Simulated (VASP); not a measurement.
# MnCl2 (P4_2/mnm) in VASP: a series of runs

Aim: see how the results for MnCl2 move with the level of theory and the settings. Levels: r2SCAN, r2SCAN+U. Tasks: single point.

Program: VASP 6.6.1. These are calculated values, not measurements. Logs are shortened: lines on timing, memory, paths and dates and some standing lists are left out, and cuts for length are marked.

### Step 1. The cell of the first run

It takes space group P4_2/mnm (No. 136, tetragonal). Conventional cell: a = 5.985 Å, b = 5.985 Å, c = 4.065 Å, α = 90.00°, β = 90.00°, γ = 90.00°. Mn (site symmetry mmm) has 6 Cl at 2.58 to 2.62 Å within 3.4 Å. Within 3.4 Å of Cl (site symmetry m2m) lie 3 Mn at 2.58 to 2.62 Å and 1 Cl at 3.30 Å.

### Step 2. Single point, r2SCAN

Input file POSCAR:

```
MnCl2
1.0
    5.9847750000      0.0000000000      0.0000000000
    0.0000000000      5.9847750000      0.0000000000
    0.0000000000      0.0000000000      4.0647200000
Mn Cl
2 4
Direct
    0.0000000000      0.0000000000      0.0000000000
    0.5000000000      0.5000000000      0.5000000000
    0.3050000000      0.3050000000      0.0000000000
    0.1950000000      0.8050000000      0.5000000000
    0.6950000000      0.6950000000      0.0000000000
    0.8050000000      0.1950000000      0.5000000000
```

Input file INCAR.step1:

```
PREC = Accurate
ENCUT = 550
ISMEAR = -1
SIGMA = 0.1
LREAL = F
LASPH = T
NELM = 120
NBANDS = 36
GGA = PE
ALGO = Normal
EDIFF = 1E-5
LWAVE = T
LCHARG = F
GGA_COMPAT = F
```

Input file INCAR.step2:

```
PREC = Accurate
ENCUT = 550
EDIFF = 1E-6
ISMEAR = -1
SIGMA = 0.1
LREAL = F
LASPH = T
NELM = 120
ALGO = Normal
ISIF = 2
LWAVE = F
LCHARG = F
METAGGA = R2SCAN
LMIXTAU = T
NBANDS = 36
ISTART = 1
GGA_COMPAT = F
```

Input file KPOINTS:

```
Automatic mesh
0
Gamma
  3 3 5
```

Potentials or basis: VASP PAW PBE potentials, release 64 (Mn_pv, Cl).

Run with:

```
> cat potpaw_PBE.64/Mn_pv/POTCAR potpaw_PBE.64/Cl/POTCAR > POTCAR
> cp INCAR.step1 INCAR
> mpirun -np 1 vasp_std > vasp.out
> cp INCAR.step2 INCAR
> mpirun -np 1 vasp_std > vasp.out
```

OUTCAR:

```text
PREC = Accurate
   ENCUT = 550
   EDIFF = 1E-6
   ISMEAR = -1
   LREAL = F
   LASPH = T
   NELM = 120
   ISIF = 2
   METAGGA = R2SCAN
   ISTART = 1

 ion  position               nearest neighbor table
   1  0.000  0.000  0.000-   3 2.58   5 2.58   4 2.62   6 2.62   4 2.62   6 2.62
   2  0.500  0.500  0.500-   4 2.58   6 2.58   5 2.62   3 2.62   3 2.62   5 2.62
   3  0.305  0.305  0.000-   1 2.58   2 2.62   2 2.62
   4  0.195  0.805  0.500-   2 2.58   1 2.62   1 2.62
   5  0.695  0.695  0.000-   1 2.58   2 2.62   2 2.62
   6  0.805  0.195  0.500-   2 2.58   1 2.62   1 2.62

  LATTYP: Found a simple tetragonal cell.
 ALAT       =     5.9847750000
 C/A-ratio  =     0.6791767443

  Lattice vectors:

 A1 = (   5.9847750000,   0.0000000000,   0.0000000000)
 A2 = (   0.0000000000,   5.9847750000,   0.0000000000)
 A3 = (   0.0000000000,   0.0000000000,   4.0647200000)

Analysis of symmetry for initial positions (statically):
=====================================================================
 Subroutine PRICEL returns:
 Original cell was already a primitive cell.

 Routine SETGRP: Setting up the symmetry group for a
 simple tetragonal supercell.

 Subroutine GETGRP returns: Found 16 space group operations
 (whereof  8 operations were pure point group operations)
 out of a pool of 16 trial point group operations.

The static configuration has the point symmetry D_2h.
 The point group associated with its full space group is D_4h.

Analysis of symmetry for dynamics (positions and initial velocities):
=====================================================================
 Subroutine PRICEL returns:
 Original cell was already a primitive cell.

 Routine SETGRP: Setting up the symmetry group for a
 simple tetragonal supercell.

 Subroutine GETGRP returns: Found 16 space group operations
 (whereof  8 operations were pure point group operations)
 out of a pool of 16 trial point group operations.

The dynamic configuration has the point symmetry D_2h.
 The point group associated with its full space group is D_4h.

 Subroutine INISYM returns: Found 16 space group operations
 (whereof  8 operations are pure point group operations),
 and found     1 'primitive' translations

----------------------------------------------------------------------------------------

                                     Primitive cell

  volume of cell :     145.5882

  direct lattice vectors                    reciprocal lattice vectors
     5.984775000  0.000000000  0.000000000     0.167090659  0.000000000  0.000000000
     0.000000000  5.984775000  0.000000000     0.000000000  0.167090659  0.000000000
     0.000000000  0.000000000  4.064720000     0.000000000  0.000000000  0.246019406

  length of vectors
     5.984775000  5.984775000  4.064720000     0.167090659  0.167090659  0.246019406

  position of ions in fractional coordinates (direct lattice)
     0.000000000  0.000000000  0.000000000
     0.500000000  0.500000000  0.500000000
     0.305000000  0.305000000  0.000000000
     0.195000000  0.805000000  0.500000000
     0.695000000  0.695000000  0.000000000
     0.805000000  0.195000000  0.500000000

  ion indices of the primitive-cell ions
   primitive index   ion index
                 1           1
                 2           2
                 3           3
                 4           4
                 5           5
                 6           6

----------------------------------------------------------------------------------------

 KPOINTS: Automatic mesh

Automatic generation of k-mesh.
 Grid dimensions read from file:
 generate k-points for:    3    3    5

 Generating k-lattice:

  Cartesian coordinates                     Fractional coordinates (reciprocal lattice)
     0.055696886  0.000000000  0.000000000     0.333333333  0.000000000  0.000000000
     0.000000000  0.055696886  0.000000000     0.000000000  0.333333333  0.000000000
     0.000000000  0.000000000  0.049203881     0.000000000  0.000000000  0.200000000

  Length of vectors
     0.055696886  0.055696886  0.049203881

  Shift w.r.t. Gamma in fractional coordinates (k-lattice)
     0.000000000  0.000000000  0.000000000

 Subroutine IBZKPT returns following result:
 ===========================================

 Found      9 irreducible k-points:

 Following reciprocal coordinates:
            Coordinates               Weight
  0.000000  0.000000  0.000000      1.000000
  0.333333  0.000000  0.000000      4.000000
  0.333333  0.333333  0.000000      4.000000
  0.000000  0.000000  0.200000      2.000000
  0.333333  0.000000  0.200000      8.000000
  0.333333  0.333333  0.200000      8.000000
  0.000000  0.000000  0.400000      2.000000
  0.333333  0.000000  0.400000      8.000000
  0.333333  0.333333  0.400000      8.000000
   k-points           NKPTS =      9   k-points in BZ     NKDIM =      9   number of bands    NBANDS=     36
   number of dos      NEDOS =    301   number of ions     NIONS =      6
   total plane-waves  NPLWV =  73728
   dimension x,y,z NGX =    48 NGY =   48 NGZ =   32
   dimension x,y,z NGXF=    96 NGYF=   96 NGZF=   64
   ions per type =               2   4
   NGX,Y,Z   is equivalent  to a cutoff of  13.33, 13.33, 13.09 a.u.
   NGXF,Y,Z  is equivalent  to a cutoff of  26.67, 26.67, 26.18 a.u.
 SYSTEM =  unknown system
   PREC   = accura    normal or accurate (medium, high low for compatibility)
   ISTART =      1    job   : 0-new  1-cont  2-samecut
   ICHARG =      0    charge: 1-file 2-atom 10-const
   ISPIN  =      1    spin polarized calculation?
   LNONCOLLINEAR =      F non collinear calculations
   LSORBIT =      F    spin-orbit coupling
   LASPH  =      T    aspherical Exc in radial PAW
   ENCUT  =  550.0 eV  40.42 Ry    6.36 a.u.  11.44 11.44  7.77*2*pi/ulx,y,z
   NELM   =    120;   NELMIN=  2; NELMDL=  0     # of ELM steps
   EDIFF  = 0.1E-05   stopping-criterion for ELM
   LREAL  =      F    real-space projection
   EDIFFG = 0.1E-04   stopping-criterion for IOM
   NSW    =      0    number of steps for IOM
   IBRION =     -1    ionic relax: 0-MD 1-quasi-New 2-CG
   NFREE  =      0    steps in history (QN), initial steepest desc. (CG)
   ISIF   =      2    stress and relaxation
   ISYM   =      2    0-nonsym 1-usesym 2-fastsym
   POTIM  = 0.5000    time-step for ionic-motion
   TEBEG  =    0.0;   TEEND  =   0.0 temperature during run
   PSTRESS=    0.0 pullay stress
   NELECT =      54.0000    total number of electrons
   NUPDOWN=      -1.0000    fix difference up-down
   EMIN   =  10.00;   EMAX   =-10.00  energy-range for DOS
   EFERMI =   0.00;   METHOD = LEGACY
   ISMEAR =    -1;   SIGMA  =   0.10  broadening in eV -4-tet -1-fermi 0-gaus
   EFERMI_NEDOS =   21; number of points for ismear=-14 and -15
   IALGO  =     38    algorithm
   IMIX   =      4    mixing-type and parameters
     AMIX     =   0.40;   BMIX     =  1.00
     AMIX_MAG =   1.60;   BMIX_MAG =  1.00
  volume/ion in A,a.u.               =      24.26       163.75
  Fermi-wavevector in a.u.,A,eV,Ry     =   1.176244  2.222778 18.824331  1.383549
  Thomas-Fermi vector in A             =   2.312611
   LORBIT       =      0    0 simple, 1 ext, 2 COOP (PROOUT), +10 PAW based schemes
   METAGGA = R2SCAN    functional components
   LHFCALC =     F    Hartree Fock is set to
   AEXX    =    0.0000 exact exchange contribution
   IVDW    =     0    specifies the selected vdW correction
   LEPSILON=     F    determine dielectric tensor
   LRPA    =     F    only Hartree local field effects (RPA)
 non-spin polarized calculation
  energy-cutoff  :      550.00
  volume of cell :      145.59
 maximum number of plane-waves:      4308
 NGX is ok and might be reduce to    48
   NGX = 23   NGY = 23   NGZ = 15

 number of electron      54.0000037 magnetization

 Free energy of the ion-electron system (eV)
  ---------------------------------------------------
  ext. energy  EPLUGINS =         0.00000000
  ---------------------------------------------------
  free energy    TOTEN  =       -54.97154991 eV

  energy without entropy =      -54.58708775  energy(sigma->0) =      -54.77931883

 E-fermi :   1.8986     XC(G=0):  -9.2569

 val. band max:        1.8895608842   @ k =   0.3333   0.3333   0.2000
 cond. band min:       1.9157896459   @ k =   0.3333   0.0000   0.4000
 fundamental gap:      0.0262287617
 Fermi energy:         1.8985698489

 k-point     1 :       0.0000    0.0000    0.0000
  band No.  band energies     occupation
      1     -47.5148      2.00000
      2     -47.5148      2.00000
      3     -47.3160      2.00000
      4     -47.3160      2.00000
      5     -47.2407      2.00000
      6     -47.2406      2.00000
[... 28 lines left out ...]
     35       7.7160      0.00000
     36       7.7717      0.00000

 k-point     2 :       0.3333    0.0000    0.0000
  band No.  band energies     occupation
      1     -47.5148      2.00000
      2     -47.5148      2.00000
      3     -47.3160      2.00000
      4     -47.3160      2.00000
      5     -47.2407      2.00000
      6     -47.2406      2.00000
[... 28 lines left out ...]
     35       7.9078      0.00000
     36       8.0679      0.00000

 k-point     3 :       0.3333    0.3333    0.0000
  band No.  band energies     occupation
      1     -47.5148      2.00000
      2     -47.5148      2.00000
      3     -47.3160      2.00000
      4     -47.3160      2.00000
      5     -47.2407      2.00000
      6     -47.2406      2.00000
[... 28 lines left out ...]
     35       8.3051      0.00000
     36       8.5270      0.00000

 k-point     4 :       0.0000    0.0000    0.2000
  band No.  band energies     occupation
      1     -47.5147      2.00000
      2     -47.5147      2.00000
      3     -47.3159      2.00000
      4     -47.3159      2.00000
      5     -47.2412      2.00000
      6     -47.2411      2.00000
[... 28 lines left out ...]
     35       8.5965      0.00000
     36       8.7386      0.00000

 k-point     5 :       0.3333    0.0000    0.2000
  band No.  band energies     occupation
      1     -47.5147      2.00000
      2     -47.5147      2.00000
      3     -47.3160      2.00000
      4     -47.3160      2.00000
      5     -47.2411      2.00000
      6     -47.2411      2.00000
[... 28 lines left out ...]
     35       8.7877      0.00000
     36       8.9633      0.00000

 k-point     6 :       0.3333    0.3333    0.2000
  band No.  band energies     occupation
      1     -47.5147      2.00000
      2     -47.5147      2.00000
      3     -47.3160      2.00000
      4     -47.3160      2.00000
      5     -47.2411      2.00000
      6     -47.2411      2.00000
[... 28 lines left out ...]
     35       9.0561      0.00000
     36       9.3580      0.00000

 k-point     7 :       0.0000    0.0000    0.4000
  band No.  band energies     occupation
      1     -47.5147      2.00000
      2     -47.5147      2.00000
      3     -47.3158      2.00000
      4     -47.3158      2.00000
      5     -47.2419      2.00000
      6     -47.2419      2.00000
[... 28 lines left out ...]
     35       9.2313      0.00000
     36      10.4493      0.00000

 k-point     8 :       0.3333    0.0000    0.4000
  band No.  band energies     occupation
      1     -47.5147      2.00000
      2     -47.5147      2.00000
      3     -47.3158      2.00000
      4     -47.3158      2.00000
      5     -47.2419      2.00000
      6     -47.2419      2.00000
[... 28 lines left out ...]
     35       8.9804      0.00000
     36       9.3473      0.00000

 k-point     9 :       0.3333    0.3333    0.4000
  band No.  band energies     occupation
      1     -47.5147      2.00000
      2     -47.5147      2.00000
      3     -47.3158      2.00000
      4     -47.3158      2.00000
      5     -47.2419      2.00000
      6     -47.2419      2.00000
[... 28 lines left out ...]
     35       9.0729      0.00000
     36       9.4516      0.00000

------------------------ aborting loop because EDIFF is reached ----------------------------------------

  FORCE on cell =-STRESS in cart. coord.  units (eV):
  Direction    XX          YY          ZZ          XY          YZ          ZX
  --------------------------------------------------------------------------------------
  -------------------------------------------------------------------------------------
  Total      -10.2179238    -10.2179238    -14.1617700      0.0000000      0.0000000      0.0000000
  in kB     -112.4467621   -112.4467621   -155.8482145      0.0000000      0.0000000      0.0000000
  external PRESSURE =    -126.9139129 kB  Pullay stress =       0.0000000 kB

 VOLUME and BASIS-vectors are now :
 -----------------------------------------------------------------------------
  energy-cutoff  :      550.00
  volume of cell :      145.59
      direct lattice vectors                 reciprocal lattice vectors
     5.984775000  0.000000000  0.000000000     0.167090659  0.000000000  0.000000000
     0.000000000  5.984775000  0.000000000     0.000000000  0.167090659  0.000000000
     0.000000000  0.000000000  4.064720000     0.000000000  0.000000000  0.246019406

 POSITION                                       TOTAL-FORCE (eV/Angst)
 -----------------------------------------------------------------------------------
      0.00000      0.00000      0.00000         0.000000     -0.000000      0.000000
      2.99239      2.99239      2.03236         0.000000     -0.000000      0.000000
      1.82536      1.82536      0.00000         0.096269      0.096269     -0.000000
      1.16703      4.81774      2.03236        -0.096269      0.096269      0.000000
      4.15942      4.15942      0.00000        -0.096269     -0.096269      0.000000
      4.81774      1.16703      2.03236         0.096269     -0.096269      0.000000
 -----------------------------------------------------------------------------------
    total drift:                                0.000000     -0.000000     -0.000000

  FREE ENERGIE OF THE ION-ELECTRON SYSTEM (eV)
  ---------------------------------------------------
  free  energy   TOTEN  =       -54.9715499107 eV

  energy  without entropy=      -54.5870877504  energy(sigma->0) =      -54.77931883
```

It took 6.8 min on 1 thread of Intel Xeon 8259CL, shared host; peak memory 0.3 GiB.

Results:

```yaml
Free_energy: -54.9715 eV
Pressure: -12.7 GPa
Largest_force: 0.136 eV/Å
Band_gap_on_the_k_mesh: zero (bands 27 and 28 overlap by 0.03 eV)
```

Forces in eV/Å, atoms in the order of the input:
```
Mn   0.000  0.000  0.000
Mn   0.000  0.000  0.000
Cl   0.096  0.096  0.000
Cl  -0.096  0.096  0.000
Cl  -0.096 -0.096  0.000
Cl   0.096 -0.096  0.000
```

Caveat: the cell stands under tension; the PAW data sets were made with another functional, which shifts forces and pressure a little; the run has no spin polarisation; semilocal functionals often make such compounds metallic where correlation or magnetic order opens a gap, which also shifts bond lengths. With open d or f shells a metallic result of r2SCAN can be an artefact of self-interaction; +U or a hybrid may open a gap.

### Step 3. Single point, r2SCAN

POSCAR is that of step 2.

Input file INCAR.step1:

```
SYSTEM = MnCl2
  PREC = Accurate
  ENCUT = 550
  ISMEAR = -1
  SIGMA = 0.1
  LREAL = .FALSE.
  LASPH = .TRUE.
  NELM = 120
  NBANDS = 36
  GGA = PE
  ALGO = Normal
  EDIFF = 1E-5
  LWAVE = .TRUE.
  LCHARG = .FALSE.
  GGA_COMPAT = .FALSE.
```

Input file INCAR.step2:

```
SYSTEM = MnCl2
  PREC = Accurate
  ENCUT = 550
  EDIFF = 1E-6
  ISMEAR = -1
  SIGMA = 0.1
  LREAL = .FALSE.
  LASPH = .TRUE.
  NELM = 120
  ALGO = Normal
  ISIF = 2
  LWAVE = .FALSE.
  LCHARG = .TRUE.
  METAGGA = R2SCAN
  LMIXTAU = .TRUE.
  LELF = .TRUE.
  LVHAR = .TRUE.
  NBANDS = 36
  ISTART = 1
  GGA_COMPAT = .FALSE.
```

Input file KPOINTS:

```
Automatic mesh
0
G
  3 3 5
  0 0 0
```

Potentials or basis: VASP PAW PBE potentials, release 64 (Mn_pv, Cl).

Run with:

```
> cat potpaw_PBE.64/Mn_pv/POTCAR potpaw_PBE.64/Cl/POTCAR > POTCAR
> cp INCAR.step1 INCAR
> mpirun -np 1 vasp_std > vasp.out
> cp INCAR.step2 INCAR
> mpirun -np 1 vasp_std > vasp.out
```

Run time: 7.2 min. Hardware: 1 thread of Intel Xeon 8259CL, shared host; peak memory 0.3 GiB.

Results (log left out):

```
Free energy            : -54.9715 eV
Pressure               : -12.7 GPa
Largest force          : 0.136 eV/Å
Band gap on the k mesh : zero (bands 27 and 28 overlap by 0.03 eV)
```

Forces on the atoms (eV/Å):
```
Mn   0.000  0.000  0.000
Mn   0.000  0.000  0.000
Cl   0.096  0.096  0.000
Cl  -0.096  0.096  0.000
Cl  -0.096 -0.096  0.000
Cl   0.096 -0.096  0.000
```

Stress tensor (GPa, compression positive):
```
-11.24   0.00   0.00
  0.00 -11.24   0.00
  0.00   0.00 -15.58
```

Levels at points of the mesh, in eV from the Fermi level:
```
           k point  band 24  band 25  band 26  band 27  band 28  band 29  band 30  band 31
(0.00, 0.00, 0.00)    -0.41    -0.41    -0.40    -0.35     0.20     0.70     1.72     1.72
```

Caveat: the cell stands under tension; the PAW data sets were made with another functional, which shifts forces and pressure a little; the run has no spin polarisation; semilocal functionals often make such compounds metallic where correlation or magnetic order opens a gap, which also shifts bond lengths. With open d or f shells a metallic result of r2SCAN can be an artefact of self-interaction; +U or a hybrid may open a gap.

### Step 4. Single point, r2SCAN+U

POSCAR is that of step 3.

Input file INCAR.step1:

```
SYSTEM = MnCl2
PREC = Accurate ; ENCUT = 550
ISMEAR = -1 ; SIGMA = 0.1
LREAL = .FALSE. ; LASPH = .TRUE.
NELM = 200 ; LMAXMIX = 4
LDAU = .TRUE. ; LDAUTYPE = 2
LDAUL = 2 -1 ; LDAUU = 6 0
LDAUJ = 0 0 ; NBANDS = 36
GGA = PE ; ALGO = Normal
EDIFF = 1E-5 ; LWAVE = .TRUE.
LCHARG = .FALSE. ; GGA_COMPAT = .FALSE.
```

Input file INCAR.step2:

```
SYSTEM = MnCl2
PREC = Accurate ; ENCUT = 550
EDIFF = 1E-6 ; ISMEAR = -1
SIGMA = 0.1 ; LREAL = .FALSE.
LASPH = .TRUE. ; NELM = 200
ALGO = Normal ; ISIF = 2
LWAVE = .FALSE. ; LCHARG = .FALSE.
LMAXMIX = 4 ; LDAU = .TRUE.
LDAUTYPE = 2 ; LDAUL = 2 -1
LDAUU = 6 0 ; LDAUJ = 0 0
LDAUPRINT = 1 ; METAGGA = R2SCAN
LMIXTAU = .TRUE. ; NBANDS = 36
ISTART = 1 ; GGA_COMPAT = .FALSE.
```

Input file KPOINTS:

```
regular mesh
0
G
  3 3 5
  0 0 0
```

Run with:

```
> cat potpaw_PBE.64/Mn_pv/POTCAR potpaw_PBE.64/Cl/POTCAR > POTCAR
> cp INCAR.step1 INCAR
> mpirun -np 1 vasp_std > vasp.out
> cp INCAR.step2 INCAR
> mpirun -np 1 vasp_std > vasp.out
```

Run time: 6.6 min. Hardware: 1 thread of Intel Xeon 8259CL, shared host; peak memory 0.3 GiB.

The run converged. Its results:

```yaml
Free_energy: -48.2481 eV
Pressure: -8.4 GPa
Largest_force: 0.017 eV/Å
Band_gap_on_the_k_mesh: zero (bands 27 and 28 overlap by 0.11 eV)
```

Forces in eV/Å, atoms in the order of the input:
```
Mn   0.000  0.000  0.000
Mn   0.000  0.000  0.000
Cl   0.012  0.012  0.000
Cl  -0.012  0.012  0.000
Cl  -0.012 -0.012  0.000
Cl   0.012 -0.012  0.000
```

Stress tensor (GPa, compression positive):
```
 -7.31   0.00   0.00
  0.00  -7.31   0.00
  0.00   0.00 -10.45
```

Levels at points of the mesh, in eV from the Fermi level:
| k point | band 25 | band 26 | band 27 | band 28 | band 29 | band 30 |
| --- | --- | --- | --- | --- | --- | --- |
| (0.00, 0.00, 0.00) | -1.80 | -1.52 | -0.25 | 0.32 | 3.03 | 3.55 |

Eigenvalues of the final occupation matrices:
```
    site  spin  trace               eigenvalues
site 1 d     1   2.48  0.06 0.06 0.49 0.93 0.94
site 1 d     2   2.48  0.06 0.06 0.49 0.93 0.94
site 2 d     1   2.48  0.06 0.06 0.49 0.93 0.94
site 2 d     2   2.48  0.06 0.06 0.49 0.93 0.94
```

Caveat: the cell stands under tension; the PAW data sets were made with another functional, which shifts forces and pressure a little; the run has no spin polarisation; U without spin polarisation on a metal has little footing. Spin polarisation is off, so any magnetic state and its effect on volume and gap are missing.

The gap in the log of VASP goes by the Fermi energy; the results here count the filled bands.